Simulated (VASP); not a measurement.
VASP runs on Hf$_{5}$Sc (space group P-62m) share one base input (PBEsol GGA, plane waves, VASP's PBE PAW potentials (set 64)) and change the settings named in each case.

### INCAR
```
# general
SYSTEM   =  Hf5Sc
PREC     =  Accurate
ENCUT    =  300   # plane-wave cut-off (eV)
LREAL    =  .FALSE.   # projection in real space or not
LASPH    =  .TRUE.   # aspherical one-centre terms

# electronic loop
EDIFF    =  1E-6   # SCF stop (eV)
NELM     =  100
ALGO     =  Normal   # blocked Davidson
LMAXMIX  =  6

# smearing
ISMEAR   =  0
SIGMA    =  0.1   # width (eV)

# functional
GGA      =  PS

# ions
ISIF     =  2   # forces and stress, cell fixed

# output
LWAVE    =  .FALSE.
LCHARG   =  .FALSE.
```

**KPOINTS**
```
K-points
0
G
5 5 5
```

File POSCAR:
```
Hf5Sc
1.0
  5.5614700000   0.0000000000   0.0000000000
 -2.7807350000   4.8163740000   0.0000000000
  0.0000000000   0.0000000000   5.0245000000
Hf Sc
5 1
Cartesian
  3.6735177791   0.0000000000   0.0000000000
  0.9439761104   1.6350144818   0.0000000000
 -1.8367588895   3.1813595182   0.0000000000
 -0.0000027807   3.2109176055   2.5122500000
  2.7807377807   1.6054563945   2.5122500000
  0.0000000000   0.0000000000   2.5122500000
```

POTCAR, in this order: Hf_pv Sc_sv (PBE.64 set). Program: vasp_std.

```
change                                                                                                                                                              E(σ→0) (eV/atom)  pressure (GPa)  largest force (eV/Å)    −TS (eV)
------------------------------------------------------------------------------------------------------------------------------------------------------------------  ----------------  --------------  --------------------  ----------
base run                                                                                                                                                                     -9.8538           -3.65                 0.034     -0.0236
GGA removed, POTCAR Hf_pv Sc_sv (LDA.64 set)                                                                                                                                -10.0134           -7.06                 0.072     -0.0250
GGA_COMPAT = .FALSE., LNONCOLLINEAR = .TRUE., LSORBIT = .TRUE., MAGMOM = 0.0 0.0 0.0 0.0 0.0 0.0 0.0 0.0 0.0 0.0 0.0 0.0 0.0 0.0 0.0 0.0 0.0 0.0, program vasp_ncl          -10.4260      (withheld)            (withheld)  (withheld)
KPOINTS 1×1×1 Γ-centred mesh                                                                                                                                                 -9.4466           -3.40                 0.881     -0.1562
```

**Question.** Fill in the missing entries.

**Answer.** 
- GGA_COMPAT = .FALSE., LNONCOLLINEAR = .TRUE., LSORBIT = .TRUE., MAGMOM = 0.0 0.0 0.0 0.0 0.0 0.0 0.0 0.0 0.0 0.0 0.0 0.0 0.0 0.0 0.0 0.0 0.0 0.0, program vasp_ncl, pressure (GPa): -3.96
- GGA_COMPAT = .FALSE., LNONCOLLINEAR = .TRUE., LSORBIT = .TRUE., MAGMOM = 0.0 0.0 0.0 0.0 0.0 0.0 0.0 0.0 0.0 0.0 0.0 0.0 0.0 0.0 0.0 0.0 0.0 0.0, program vasp_ncl, largest force (eV/Å): 0.042
- GGA_COMPAT = .FALSE., LNONCOLLINEAR = .TRUE., LSORBIT = .TRUE., MAGMOM = 0.0 0.0 0.0 0.0 0.0 0.0 0.0 0.0 0.0 0.0 0.0 0.0 0.0 0.0 0.0 0.0 0.0 0.0, program vasp_ncl, −TS (eV): -0.0235

Energies of different potentials or functionals have different zeros.  Unless said otherwise, spin-orbit coupling is left out, though it shifts the bands of the heavy elements here. At 300 eV the pressure can carry a Pulay error.

Left out are runs that ran out of time, are held back, or changed the cell or the kind of run, fixed moments of cells without a moment, rows past the twelfth, gaps on odd meshes, pressures of charged cells and columns that move by less than the noise.

The structure comes from a computed database's Hf5Sc entry (P-62m); how it stands against other phases isn't given here. The cell was not relaxed at this level.
